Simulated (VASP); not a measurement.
# Na2CoS4 (Cmcm) in VASP: single point with PBEsol

Aim: the single point of Na2CoS4 with PBEsol.

Everything below comes from runs of VASP 6.6.1. Logs are shortened: lines on timing, memory, paths and dates and some standing lists are left out, and cuts for length are marked.

### Step 1. The crystal as given

The structure is orthorhombic, space group Cmcm (No. 63). The conventional cell has a = 6.768 Å, b = 10.682 Å, c = 8.250 Å, α = 90.00°, β = 90.00°, γ = 90.00°. Around Na (site symmetry m2m) lie 4 S at 2.67 to 2.91 Å. Na (site symmetry 2/m) is surrounded by 6 S at 2.73 to 2.79 Å. S (site symmetry m) has 1 Co at 1.91 Å as nearest neighbours. S (site symmetry m) has 1 Co at 1.89 Å as nearest neighbours. Around Co (site symmetry m2m) lie 4 S at 1.89 to 1.91 Å.

The cell was built by a generator and needn't be a form met in nature.

### Step 2. Single point, PBEsol

The input, INCAR:

```
PREC = Accurate ; ENCUT = 520
EDIFF = 1E-6 ; ISMEAR = 1
SIGMA = 0.0767 ; LREAL = F
LASPH = T ; NELM = 100
ALGO = Fast ; ISIF = 2
LWAVE = F ; LCHARG = F
GGA = PS ; NBANDS = 60
```

The input, KPOINTS:

```
Automatic mesh
0
Gamma
  5 5 3
```

The input, POSCAR:

```
Na2CoS4
1.0
    3.3842326600      5.3407600600      0.0000000000
    3.3842326600     -5.3407600600      0.0000000000
    0.0000000000      0.0000000000     -8.2498602800
Na S Co
4 8 2
Direct
    0.1882000000      0.8118000000      0.7500000000
    0.8118000000      0.1882000000      0.2500000000
    0.5000000000      0.5000000000      0.0000000000
    0.5000000000      0.5000000000      0.5000000000
    0.7275800000      0.8124400000      0.7500000000
    0.2724200000      0.1875600000      0.2500000000
    0.8124400000      0.7275800000      0.2500000000
    0.1875600000      0.2724200000      0.7500000000
    0.2492900000      0.7507100000      0.4359800000
    0.7507100000      0.2492900000      0.9359800000
    0.7507100000      0.2492900000      0.5640200000
    0.2492900000      0.7507100000      0.0640200000
    0.8536100000      0.1463900000      0.7500000000
    0.1463900000      0.8536100000      0.2500000000
```

Potentials or basis: VASP PAW PBE potentials, release 64 (Na_pv, S, Co).

Launch:

```sh
> cat potpaw_PBE.64/Na_pv/POTCAR potpaw_PBE.64/S/POTCAR potpaw_PBE.64/Co/POTCAR > POTCAR
> mpirun -np 1 vasp_std > vasp.out
```

OUTCAR:

```text
PREC = Accurate
   ENCUT = 520
   EDIFF = 1E-6
   ISMEAR = 1
   LREAL = F
   LASPH = T
   NELM = 100
   ISIF = 2
   GGA = PS

 ion  position               nearest neighbor table
   1  0.188  0.812  0.750-   9 2.67  12 2.67
   2  0.812  0.188  0.250-  10 2.67  11 2.67
   3  0.500  0.500  0.000-  10 2.73  12 2.73   7 2.79   8 2.79   5 2.79   6 2.79
   4  0.500  0.500  0.500-   9 2.73  11 2.73   7 2.79   8 2.79   5 2.79   6 2.79
   5  0.728  0.812  0.750-  13 1.91   4 2.79   3 2.79
   6  0.272  0.188  0.250-  14 1.91   4 2.79   3 2.79
   7  0.812  0.728  0.250-  14 1.91   4 2.79   3 2.79
   8  0.188  0.272  0.750-  13 1.91   4 2.79   3 2.79
   9  0.249  0.751  0.436-  14 1.89   1 2.67   4 2.73
  10  0.751  0.249  0.936-  13 1.89   2 2.67   3 2.73
  11  0.751  0.249  0.564-  13 1.89   2 2.67   4 2.73
  12  0.249  0.751  0.064-  14 1.89   1 2.67   3 2.73
  13  0.854  0.146  0.750-  10 1.89  11 1.89   5 1.91   8 1.91
  14  0.146  0.854  0.250-   9 1.89  12 1.89   6 1.91   7 1.91

  LATTYP: Found a base centered orthorhombic cell.
 ALAT       =     6.7684653200
 B/A-ratio  =     1.5781302873
 C/A-ratio  =     1.2188671863

  Lattice vectors:

 A1 = (   3.3842326600,   5.3407600600,   0.0000000000)
 A2 = (   3.3842326600,  -5.3407600600,   0.0000000000)
 A3 = (   0.0000000000,   0.0000000000,  -8.2498602800)

Analysis of symmetry for initial positions (statically):
=====================================================================
 Subroutine PRICEL returns:
 Original cell was already a primitive cell.

 Routine SETGRP: Setting up the symmetry group for a
 base centered orthorhombic supercell.

 Subroutine GETGRP returns: Found  8 space group operations
 (whereof  4 operations were pure point group operations)
 out of a pool of  8 trial point group operations.

The static configuration has the point symmetry C_2h.
 The point group associated with its full space group is D_2h.

Analysis of symmetry for dynamics (positions and initial velocities):
=====================================================================
 Subroutine PRICEL returns:
 Original cell was already a primitive cell.

 Routine SETGRP: Setting up the symmetry group for a
 base centered orthorhombic supercell.

 Subroutine GETGRP returns: Found  8 space group operations
 (whereof  4 operations were pure point group operations)
 out of a pool of  8 trial point group operations.

The dynamic configuration has the point symmetry C_2h.
 The point group associated with its full space group is D_2h.

 Subroutine INISYM returns: Found  8 space group operations
 (whereof  4 operations are pure point group operations),
 and found     1 'primitive' translations

----------------------------------------------------------------------------------------

                                     Primitive cell

  volume of cell :     298.2221

  direct lattice vectors                    reciprocal lattice vectors
     3.384232660  5.340760060  0.000000000     0.147743979  0.093619634  0.000000000
     3.384232660 -5.340760060  0.000000000     0.147743979 -0.093619634  0.000000000
     0.000000000  0.000000000 -8.249860280     0.000000000  0.000000000 -0.121214174

  length of vectors
     6.322716878  6.322716878  8.249860280     0.174908317  0.174908317  0.121214174

  position of ions in fractional coordinates (direct lattice)
     0.188200000  0.811800000  0.750000000
     0.811800000  0.188200000  0.250000000
     0.500000000  0.500000000  0.000000000
     0.500000000  0.500000000  0.500000000
     0.727580000  0.812440000  0.750000000
     0.272420000  0.187560000  0.250000000
     0.812440000  0.727580000  0.250000000
     0.187560000  0.272420000  0.750000000
     0.249290000  0.750710000  0.435980000
     0.750710000  0.249290000  0.935980000
     0.750710000  0.249290000  0.564020000
     0.249290000  0.750710000  0.064020000
     0.853610000  0.146390000  0.750000000
     0.146390000  0.853610000  0.250000000

  ion indices of the primitive-cell ions
   primitive index   ion index
                 1           1
                 2           2
                 3           3
                 4           4
                 5           5
                 6           6
                 7           7
                 8           8
                 9           9
                10          10
                11          11
                12          12
                13          13
                14          14

----------------------------------------------------------------------------------------

 KPOINTS: Automatic mesh

Automatic generation of k-mesh.
 Grid dimensions read from file:
 generate k-points for:    5    5    3

 Generating k-lattice:

  Cartesian coordinates                     Fractional coordinates (reciprocal lattice)
     0.029548796  0.018723927  0.000000000     0.200000000  0.000000000  0.000000000
     0.029548796 -0.018723927  0.000000000     0.000000000  0.200000000  0.000000000
     0.000000000  0.000000000 -0.040404725     0.000000000  0.000000000  0.333333333

  Length of vectors
     0.034981663  0.034981663  0.040404725

  Shift w.r.t. Gamma in fractional coordinates (k-lattice)
     0.000000000  0.000000000  0.000000000

 Subroutine IBZKPT returns following result:
 ===========================================

 Found     18 irreducible k-points:

 Following reciprocal coordinates:
            Coordinates               Weight
  0.000000  0.000000  0.000000      1.000000
  0.200000  0.000000  0.000000      4.000000
  0.400000  0.000000  0.000000      4.000000
  0.200000  0.200000  0.000000      2.000000
  0.400000  0.200000  0.000000      4.000000
 -0.400000  0.200000  0.000000      4.000000
[... 10 lines left out ...]
  0.400000  0.400000  0.333333      4.000000
 -0.400000  0.400000  0.333333      4.000000
   k-points           NKPTS =     18   k-points in BZ     NKDIM =     18   number of bands    NBANDS=     60
   number of dos      NEDOS =    301   number of ions     NIONS =     14
   total plane-waves  NPLWV = 147456
   dimension x,y,z NGX =    48 NGY =   48 NGZ =   64
   dimension x,y,z NGXF=    96 NGYF=   96 NGZF=  128
   ions per type =               4   8   2
   NGX,Y,Z   is equivalent  to a cutoff of  12.62, 12.62, 12.90 a.u.
   NGXF,Y,Z  is equivalent  to a cutoff of  25.24, 25.24, 25.79 a.u.
 SYSTEM =  unknown system
   PREC   = accura    normal or accurate (medium, high low for compatibility)
   ISTART =      0    job   : 0-new  1-cont  2-samecut
   ICHARG =      2    charge: 1-file 2-atom 10-const
   ISPIN  =      1    spin polarized calculation?
   LNONCOLLINEAR =      F non collinear calculations
   LSORBIT =      F    spin-orbit coupling
   LASPH  =      T    aspherical Exc in radial PAW
   ENCUT  =  520.0 eV  38.22 Ry    6.18 a.u.  11.76 11.76 15.34*2*pi/ulx,y,z
   NELM   =    100;   NELMIN=  2; NELMDL= -5     # of ELM steps
   EDIFF  = 0.1E-05   stopping-criterion for ELM
   LREAL  =      F    real-space projection
   EDIFFG = 0.1E-04   stopping-criterion for IOM
   NSW    =      0    number of steps for IOM
   IBRION =     -1    ionic relax: 0-MD 1-quasi-New 2-CG
   NFREE  =      0    steps in history (QN), initial steepest desc. (CG)
   ISIF   =      2    stress and relaxation
   ISYM   =      2    0-nonsym 1-usesym 2-fastsym
   POTIM  = 0.5000    time-step for ionic-motion
   TEBEG  =    0.0;   TEEND  =   0.0 temperature during run
   PSTRESS=    0.0 pullay stress
   NELECT =      94.0000    total number of electrons
   NUPDOWN=      -1.0000    fix difference up-down
   EMIN   =  10.00;   EMAX   =-10.00  energy-range for DOS
   EFERMI =   0.00;   METHOD = LEGACY
   ISMEAR =     1;   SIGMA  =   0.08  broadening in eV -4-tet -1-fermi 0-gaus
   EFERMI_NEDOS =   21; number of points for ismear=-14 and -15
   IALGO  =     68    algorithm
   IMIX   =      4    mixing-type and parameters
     AMIX     =   0.40;   BMIX     =  1.00
     AMIX_MAG =   1.60;   BMIX_MAG =  1.00
  volume/ion in A,a.u.               =      21.30       143.75
  Fermi-wavevector in a.u.,A,eV,Ry     =   1.114134  2.105408 16.888843  1.241295
  Thomas-Fermi vector in A             =   2.250726
   LORBIT       =      0    0 simple, 1 ext, 2 COOP (PROOUT), +10 PAW based schemes
   GGA     = PS    functional components
   LHFCALC =     F    Hartree Fock is set to
   AEXX    =    0.0000 exact exchange contribution
   IVDW    =     0    specifies the selected vdW correction
   LEPSILON=     F    determine dielectric tensor
   LRPA    =     F    only Hartree local field effects (RPA)
 non-spin polarized calculation
 RMM-DIIS sequential band-by-band and
 Methfessel and Paxton  Order N= 1 SIGMA  =   0.08
  energy-cutoff  :      520.00
  volume of cell :      298.22
 maximum number of plane-waves:      8053
   NGX = 23   NGY = 23   NGZ = 31

 number of electron      94.0000000 magnetization

 Free energy of the ion-electron system (eV)
  ---------------------------------------------------
  ext. energy  EPLUGINS =         0.00000000
  ---------------------------------------------------
  free energy    TOTEN  =       -58.44686496 eV

  energy without entropy =      -58.44778314  energy(sigma->0) =      -58.44717102

 E-fermi :   2.3469     XC(G=0):  -8.9026

 val. band max:        2.3392747029   @ k =  -0.2000   0.2000   0.0000
 cond. band min:       2.3506078450   @ k =   0.4000   0.0000   0.0000
 fundamental gap:      0.0113331422
 Fermi energy:         2.3468930689

 k-point     1 :       0.0000    0.0000    0.0000
  band No.  band energies     occupation
      1     -20.4332      2.00000
      2     -20.4330      2.00000
      3     -20.4324      2.00000
      4     -20.4324      2.00000
      5     -20.4311      2.00000
      6     -20.4304      2.00000
[... 1105 lines left out ...]
     58       8.4934      0.00000
     59       8.9159      0.00000
 [bands above 59 left out]

------------------------ aborting loop because EDIFF is reached ----------------------------------------

  FORCE on cell =-STRESS in cart. coord.  units (eV):
  Direction    XX          YY          ZZ          XY          YZ          ZX
  --------------------------------------------------------------------------------------
  -------------------------------------------------------------------------------------
  Total       14.2546281     19.0180818     22.1973006      0.0000000      0.0000000      0.0000000
  in kB       76.5819826    102.1733008    119.2534295      0.0000000      0.0000000      0.0000000
  external PRESSURE =      99.3362376 kB  Pullay stress =       0.0000000 kB

 VOLUME and BASIS-vectors are now :
 -----------------------------------------------------------------------------
  energy-cutoff  :      520.00
  volume of cell :      298.22
      direct lattice vectors                 reciprocal lattice vectors
     3.384232660  5.340760060  0.000000000     0.147743979  0.093619634  0.000000000
     3.384232660 -5.340760060  0.000000000     0.147743979 -0.093619634  0.000000000
     0.000000000  0.000000000 -8.249860280     0.000000000  0.000000000 -0.121214174

 POSITION                                       TOTAL-FORCE (eV/Angst)
 -----------------------------------------------------------------------------------
      3.38423     -3.33050     -6.18740         0.000000     -0.148966     -0.000000
      3.38423      3.33050     -2.06247         0.000000      0.148966     -0.000000
      3.38423      0.00000      0.00000         0.000000     -0.000000     -0.000000
      3.38423      0.00000     -4.12493         0.000000     -0.000000     -0.000000
      5.21179     -0.45322     -6.18740        -2.956458      1.909471     -0.000000
      1.55668      0.45322     -2.06247         2.956458     -1.909471     -0.000000
      5.21179      0.45322     -2.06247        -2.956458     -1.909471     -0.000000
      1.55668     -0.45322     -6.18740         2.956458      1.909471     -0.000000
      3.38423     -2.67796     -3.59677         0.000000      2.155789     -2.895026
      3.38423      2.67796     -7.72170         0.000000     -2.155789     -2.895026
      3.38423      2.67796     -4.65309         0.000000     -2.155789      2.895026
      3.38423     -2.67796     -0.52816         0.000000      2.155789      2.895026
      3.38423      3.77709     -6.18740         0.000000      0.393758     -0.000000
      3.38423     -3.77709     -2.06247         0.000000     -0.393758     -0.000000
 -----------------------------------------------------------------------------------
    total drift:                                0.000000      0.000000     -0.000000

  FREE ENERGIE OF THE ION-ELECTRON SYSTEM (eV)
  ---------------------------------------------------
  free  energy   TOTEN  =       -58.4468649615 eV

  energy  without entropy=      -58.4477831386  energy(sigma->0) =      -58.44717102
```

Run time: 5.3 min. Hardware: 1 thread of Intel Xeon Platinum 8488C (Sapphire Rapids), shared host; peak memory 0.5 GiB.

What came out:

* Free energy: -58.4469 eV
* Pressure: 9.9 GPa
* Largest force: 3.610 eV/Å
* Band gap on the k mesh: none (metal or under the smearing width)

Forces in eV/Å, atoms in the order of the input:
```
Na   0.000 -0.149  0.000
Na   0.000  0.149  0.000
Na   0.000  0.000  0.000
Na   0.000  0.000  0.000
S   -2.956  1.909  0.000
S    2.956 -1.909  0.000
S   -2.956 -1.909  0.000
S    2.956  1.909  0.000
S    0.000  2.156 -2.895
S    0.000 -2.156 -2.895
S    0.000 -2.156  2.895
S    0.000  2.156  2.895
Co   0.000  0.394  0.000
Co   0.000 -0.394  0.000
```

Stress tensor (GPa, compression positive):
```
 7.66  0.00  0.00
 0.00 10.22  0.00
 0.00  0.00 11.93
```

Levels at points of the mesh, in eV from the Fermi level:
| k point | band 45 | band 46 | band 47 | band 48 | band 49 | band 50 |
| --- | --- | --- | --- | --- | --- | --- |
| (0.00, 0.00, 0.00) | -0.24 | -0.22 | 0.04 | 0.79 | 0.85 | 1.24 |

Caveat: the PAW data sets were made with another functional, which shifts forces and pressure a little; the run has no spin polarisation. Spin polarisation is off, so any magnetic state and its effect on volume and gap are missing.
